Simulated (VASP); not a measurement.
# PbS2 in VASP: notebook, part 2 of 2

VASP 6.6.1. The steps go on from the part before.

## 4. Single point, LDA (mode frozen in, largest shift 0.04 Å)

Input file INCAR:

```
SYSTEM = PbS2
PREC     = Accurate       ! precision mode
ENCUT    = 520            ! plane-wave cutoff, eV
EDIFF    = 1E-6           ! SCF threshold, eV
ISMEAR   = 0              ! smearing method
SIGMA    = 0.01           ! smearing width, eV
LREAL    = .False.        ! projectors in reciprocal space
LASPH    = .True.         ! aspherical terms in the spheres
NELM     = 80             ! most SCF steps
ALGO     = Normal         ! electronic algorithm
ISIF     = 2              ! what is computed and relaxed
LWAVE    = .False.        ! write WAVECAR
LCHARG   = .False.        ! write CHGCAR
LDIPOL   = .True.       
IDIPOL   = 3            
DIPOL    = 0.5 0.5 0.333
NBANDS   = 20             ! bands
```

Input file KPOINTS:

```
Automatic mesh
0
Gamma
  12 12 1
  0 0 0
```

Input file POSCAR:

```
PbS2
1.0
    3.6655333949      0.0000000000      0.0000000000
   -1.8327666974      3.1744450384      0.0000000000
    0.0000000000      0.0000000000     30.0000000000
Pb S
1 2
Direct
    0.3333333333      0.6666666667      0.3333333333
    0.6579659566      0.3210896206      0.3884759280
    0.6753673768      0.3455770461      0.2781907386
```

Potentials or basis: VASP PAW LDA potentials, release 64 (Pb_d, S).

Started as:

```
> cat potpaw_LDA.64/Pb_d/POTCAR potpaw_LDA.64/S/POTCAR > POTCAR
> mpirun -np 1 vasp_std > vasp.out
```

OUTCAR:

```text
SYSTEM = PbS2
   PREC = Accurate
   ENCUT = 520
   EDIFF = 1E-6
   ISMEAR = 0
   LREAL = .False.
   LASPH = .True.
   NELM = 80
   ISIF = 2

 ion  position               nearest neighbor table
   1  0.333  0.667  0.333-   2 2.66   3 2.66   3 2.68   2 2.70   2 2.71   3 2.72
   2  0.658  0.321  0.388-   1 2.66   1 2.70   1 2.71
   3  0.675  0.346  0.278-   1 2.66   1 2.68   1 2.72

  LATTYP: Found a hexagonal cell.
 ALAT       =     3.6655333949
 C/A-ratio  =     8.1843477519

  Lattice vectors:

 A1 = (   3.6655333949,   0.0000000000,   0.0000000000)
 A2 = (  -1.8327666974,   3.1744450384,   0.0000000000)
 A3 = (   0.0000000000,   0.0000000000,  30.0000000000)

Analysis of symmetry for initial positions (statically):
=====================================================================
 Subroutine PRICEL returns:
 Original cell was already a primitive cell.

 Routine SETGRP: Setting up the symmetry group for a
 hexagonal supercell.

 Subroutine GETGRP returns: Found  1 space group operations
 (whereof  1 operations were pure point group operations)
 out of a pool of 24 trial point group operations.

[... 171 lines left out ...]
 cond. band min:      -4.2360157157   @ k =   0.5000   0.5000   0.0000
 fundamental gap:      0.1013448116
 Fermi energy:        -4.2813506810

 k-point     1 :       0.0000    0.0000    0.0000
  band No.  band energies     occupation
      1     -20.9864      2.00000
      2     -20.9856      2.00000
      3     -20.8909      2.00000
      4     -20.8197      2.00000
      5     -20.8184      2.00000
      6     -18.1335      2.00000
[... 541 lines left out ...]
     19       2.5407      0.00000
     20       3.0368      0.00000

 [... further k-points ...]

------------------------ aborting loop because EDIFF is reached ----------------------------------------

 vacuum level on the upper side and lower side of the slab       (xc-potential included)        -0.007        -0.007

  FORCE on cell =-STRESS in cart. coord.  units (eV):
  Direction    XX          YY          ZZ          XY          YZ          ZX
  --------------------------------------------------------------------------------------
  -------------------------------------------------------------------------------------
  Total       -0.0119318      0.0056854     -0.0535464      0.0046096     -0.2930348     -0.0712564
  in kB       -0.0547636      0.0260944     -0.2457619      0.0211566     -1.3449418     -0.3270454
  external PRESSURE =      -0.0914770 kB  Pullay stress =       0.0000000 kB

 VOLUME and BASIS-vectors are now :
 -----------------------------------------------------------------------------
  energy-cutoff  :      520.00
  volume of cell :      349.08
      direct lattice vectors                 reciprocal lattice vectors
     3.665533395  0.000000000  0.000000000     0.272811592  0.157507846  0.000000000
    -1.832766697  3.174445038  0.000000000     0.000000000  0.315015692  0.000000000
     0.000000000  0.000000000 30.000000000     0.000000000  0.000000000  0.033333333

 POSITION                                       TOTAL-FORCE (eV/Angst)
 -----------------------------------------------------------------------------------
     -0.00000      2.11630     10.00000         0.002843     -0.005412     -0.000641
      1.82331      1.01928     11.65428        -0.023013     -0.085931     -0.006955
      1.84222      1.09702      8.34572         0.020170      0.091343      0.007597
 -----------------------------------------------------------------------------------
    total drift:                               -0.000158     -0.000002     -0.000623

  FREE ENERGIE OF THE ION-ELECTRON SYSTEM (eV)
  ---------------------------------------------------
  free  energy   TOTEN  =       -12.7425071853 eV

  energy  without entropy=      -12.7425071853  energy(sigma->0) =      -12.74250719

 vacuum level on the upper side and lower side of the slab         2.263         2.263
```

stdout:

```text
POSCAR found type information on POSCAR PbS
 POSCAR found :  2 types and       3 ions
 scaLAPACK will be used
 LDA part: xc-table for (Slater(with rela. corr.)+CA(PZ))
 , standard interpolation
 POSCAR, INCAR and KPOINTS ok, starting setup
 FFT: planning ... GRIDC
 FFT: planning ... GRID_SOFT
 FFT: planning ... GRID
 WAVECAR not read
 entering main loop
```

Run time: 11 min. Hardware: 1 thread of Intel Xeon Platinum 8259CL at 2.50GHz (Skylake/Cascade Lake), shared host; peak memory 0.66 GiB.

What came out:

```
Free energy            : -12.7425 eV
Largest force          : 0.094 eV/Å
Band gap on the k mesh : 0.10 eV, indirect (least direct gap 0.37 eV)
```

Forces in eV/Å, atoms in the order of the input:
```
Pb   0.003 -0.005 -0.001
S   -0.023 -0.086 -0.007
S    0.020  0.091  0.008
```

Caveat: the cell differs from its parent crystal (mode frozen in, largest shift 0.04 Å); spin-orbit coupling is left out, which moves the levels of the heavy elements.

## 5. The runs side by side

| cell | k mesh | smearing | gap on the mesh (eV) | largest force (eV/Å) |
| --- | --- | --- | --- | --- |
| a = 3.820, b = 3.820, c = 20.000 Å, angles 90.0, 90.0, 120.0°, 3 atoms | 6 × 6 × 1 | gaussian 0.1 eV | none | 0.91 |
| a = 3.662, b = 3.662, c = 30.000 Å, angles 90.0, 90.0, 120.0°, 3 atoms | 6 × 6 × 1 | gaussian 0.1 eV | 0.07 | 0.01 |
| a = 3.666, b = 3.666, c = 30.000 Å, angles 90.0, 90.0, 120.0°, 3 atoms | 12 × 12 × 1 | gaussian 0.01 eV | 0.10 | 0.09 |

Alike in all rows: task single point; level LDA; potentials or basis VASP PAW LDA potentials, release 64 (Pb_d, S); no spin polarisation; cutoff (eV) 520.

Caveats: spin-orbit coupling is left out, which moves the levels of the heavy elements.

Absolute energies hang on the potentials; compare differences alone.
